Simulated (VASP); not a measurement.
# SiH₃Cl: atomisation energy, by ENCUT and potentials

SiH₃Cl, molecule in box, 5 atoms in the cell.

| ENCUT (eV) | Potentials | Atomisation energy (eV) | Shortest bond (Å) |
|---|---|---|---|
| 390 | Si, Cl, H_s | 14.38 | 1.478 |
| 450 | Si_GW, Cl_GW, H_GW | 14.35 | 1.479 |
| 1050 | Si, Cl_h, H_h | 14.39 | 1.478 |

## Input of the first row

INCAR.step1:
```
SYSTEM = SiH3Cl
ALGO     = All            ! electronic algorithm
EDIFF    = 1E-6           ! SCF threshold, eV
ENCUT    = 390            ! plane-wave cutoff, eV
GGA      = PE             ! functional
HFSCREEN = 0.2            ! screening, 1/A
ISEARCH  = 1            
ISMEAR   = 0              ! smearing method
ISPIN    = 2              ! spin polarisation
ISYM     = 0            
LASPH    = .TRUE.         ! aspherical terms in the spheres
LCHARG   = .FALSE.        ! write CHGCAR
LHFCALC  = .TRUE.         ! exact exchange
LMAXMIX  = 4              ! l up to which the mixer works
LREAL    = .FALSE.        ! projectors in reciprocal space
LWAVE    = .FALSE.        ! write WAVECAR
MAGMOM   = 2              ! initial moments
NBANDS   = 8              ! bands
NELM     = 300            ! most SCF steps
PREC     = Accurate       ! precision mode
PRECFOCK = Fast         
SIGMA    = 0.002          ! smearing width, eV
```

INCAR.step2, as INCAR.step1 but for:
```
- MAGMOM = 2
- NBANDS = 8
+ MAGMOM = 1
+ NBANDS = 10
```

INCAR.step3, as INCAR.step2 but for:
```
- NBANDS = 10
+ NBANDS = 6
```

INCAR.step4, as INCAR.step3 but for:
```
- ISPIN = 2
- LMAXMIX = 4
- MAGMOM = 1
- NBANDS = 6
- NELM = 300
- SIGMA = 0.002
+ EDIFFG = -0.01
+ IBRION = 2
+ NELM = 120
+ NSW = 40
+ SIGMA = 0.01
```

KPOINTS:
```
Automatic mesh
0
Gamma
  1 1 1
  0 0 0
```

POSCAR.step1:
```
Si
1.0
   12.0000000000      0.0000000000      0.0000000000
    0.0000000000     12.4000000000      0.0000000000
    0.0000000000      0.0000000000     12.8000000000
Si
1
Direct
    0.5000000000      0.5000000000      0.5000000000
```

POSCAR.step2:
```
Cl
1.0
   12.0000000000      0.0000000000      0.0000000000
    0.0000000000     12.4000000000      0.0000000000
    0.0000000000      0.0000000000     12.8000000000
Cl
1
Direct
    0.5000000000      0.5000000000      0.5000000000
```

POSCAR.step3:
```
H
1.0
   12.0000000000      0.0000000000      0.0000000000
    0.0000000000     12.4000000000      0.0000000000
    0.0000000000      0.0000000000     12.8000000000
H
1
Direct
    0.5000000000      0.5000000000      0.5000000000
```

POSCAR.step4:
```
SiH3Cl
1.0
   12.8000000000      0.0000000000      0.0000000000
    0.0000000000     12.8000000000      0.0000000000
    0.0000000000      0.0000000000     12.8000000000
Si Cl H
1 1 3
Direct
    0.4562899943      0.4657536229      0.5068222112
    0.6095227935      0.4239478656      0.5351667395
    0.3904772065      0.4259134474      0.5940268985
    0.4231691533      0.4182627701      0.4059731015
    0.4501843581      0.5817372299      0.5010389230
```

Commands (each step's output is kept before the next begins):
```
cat potpaw_PBE.64/Si/POTCAR > POTCAR
cp INCAR.step1 INCAR
cp POSCAR.step1 POSCAR
mpirun -np 4 vasp_gam > vasp.out
cat potpaw_PBE.64/Cl/POTCAR > POTCAR
rm WAVECAR CHG
cp INCAR.step2 INCAR
cp POSCAR.step2 POSCAR
mpirun -np 4 vasp_gam > vasp.out
cat potpaw_PBE.64/H_s/POTCAR > POTCAR
rm WAVECAR CHG
cp INCAR.step3 INCAR
cp POSCAR.step3 POSCAR
mpirun -np 4 vasp_gam > vasp.out
cat potpaw_PBE.64/Si/POTCAR potpaw_PBE.64/Cl/POTCAR potpaw_PBE.64/H_s/POTCAR > POTCAR
rm WAVECAR CHG
cp INCAR.step4 INCAR
cp POSCAR.step4 POSCAR
mpirun -np 4 vasp_gam > vasp.out
```

Changes of the last row against the first:
```
(all steps)
- ENCUT = 390
+ ENCUT = 1050
- cat potpaw_PBE.64/Cl/POTCAR > POTCAR
- cat potpaw_PBE.64/H_s/POTCAR > POTCAR
- cat potpaw_PBE.64/Si/POTCAR potpaw_PBE.64/Cl/POTCAR potpaw_PBE.64/H_s/POTCAR > POTCAR
+ cat potpaw_PBE.64/Cl_h/POTCAR > POTCAR
+ cat potpaw_PBE.64/H_h/POTCAR > POTCAR
+ cat potpaw_PBE.64/Si/POTCAR potpaw_PBE.64/Cl_h/POTCAR potpaw_PBE.64/H_h/POTCAR > POTCAR
```

VASP 6.6.1 took 445 s on 4 cores (Intel Xeon Platinum 8488C (Sapphire Rapids)), a shared host.
